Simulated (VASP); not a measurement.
The system is Si3P4.

```
CELL_PARAMETERS angstrom
5.12990 0.00000 0.00000
-2.56495 4.44262 0.00000
0.00000 0.00000 6.57487
ATOMIC_POSITIONS crystal
Si 0.66667 0.33333 0.31685
Si 0.66667 0.33333 0.68315
Si 0.00000 0.00000 0.50000
P 0.00000 0.00000 0.14853
P 0.00000 0.00000 0.85147
P 0.33333 0.66667 0.50000
P 0.33333 0.66667 0.00000
```

The cell was built by a generator and needn't be a form met in nature.

```yaml
Program: VASP 6.6.1
Task: relaxation of cell and atoms
Functional: PBE
Potentials_or_basis: VASP PAW PBE potentials, release 64 (Si, P)
Cutoff: 520 eV
k_mesh: 3 × 3 × 2
Occupations: gaussian, width 0.15 eV
Spin: no spin polarisation
```

At the start: pressure -8.6 GPa; volume 21.41 Å³/atom.

Question: How do energy, volume and symmetry change on relaxing?

Answer: Over 20 steps the energy falls by 763.5 meV/atom and the volume is 16.20 Å³/atom (-24.3 %); space group P-6m2 (No. 187, to 0.05 Å).

The path:
| step | energy change (eV) | largest force (eV/Å) | pressure (GPa) | volume (Å³) |
| --- | --- | --- | --- | --- |
| 1 | 0.0000 | 1.9136 | -8.64 | 149.84 |
| 2 | -2.1245 | 0.9198 | -4.74 | 125.88 |
| 3 | -2.7764 | 1.3781 | 2.60 | 111.50 |
| 4 | -3.2565 | 0.7385 | 4.34 | 107.39 |
| 5 | -3.2599 | 0.7483 | 4.55 | 106.98 |
| 6 | -3.2931 | 0.8332 | 4.54 | 106.14 |
| 7 | -3.5388 | 0.9670 | 4.39 | 104.39 |
| 8 | -4.0609 | 0.7992 | 7.71 | 100.58 |
| 9 | -4.0906 | 0.3150 | 22.41 | 91.92 |
| 10 | -4.4085 | 0.6619 | 14.61 | 95.63 |
| 11 | -5.0611 | 0.4222 | 7.55 | 102.63 |
| 12 | -5.1124 | 0.2412 | 5.72 | 106.70 |
| 13 | -5.1207 | 0.2879 | 5.99 | 105.74 |
| 14 | -5.2737 | 0.5260 | 1.87 | 109.96 |
| 15 | -5.2863 | 0.6049 | 0.77 | 111.36 |
| 16 | -5.2866 | 0.6131 | 0.45 | 111.69 |
| 17 | -5.3118 | 0.4604 | 0.08 | 112.51 |
| 18 | -5.3393 | 0.1535 | -0.85 | 114.49 |
| 19 | -5.3396 | 0.1266 | -0.93 | 114.69 |
| 20 | -5.3445 | 0.0344 | 0.09 | 113.41 |

Final structure:
```
Si P
1.0
     3.81544    0.00000    0.00000
    -1.90772    3.30427    0.00000
     0.00000    0.00000    8.99563
Si P
3 4
Direct
  0.66667 0.33333 0.27380
  0.66667 0.33333 0.72620
  0.00000 0.00000 0.50000
  0.00000 0.00000 0.16842
  0.00000 0.00000 0.83158
  0.33333 0.66667 0.50000
  0.33333 0.66667 0.00000
```

Caveat: the k mesh is coarse (spacing up to 0.48 Å⁻¹), so the values aren't converged; the volume moved by over 15 % at a fixed basis, so the end points are rough.

The PBE cell relaxation behind this (7 atoms in its input) took 56 s (wall time) on 4 MPI ranks of Intel Xeon 6975P-C (Granite Rapids). Launch command: `mpirun -np 4 vasp_std > vasp.out`. The host was shared with other jobs, which can slow a run.
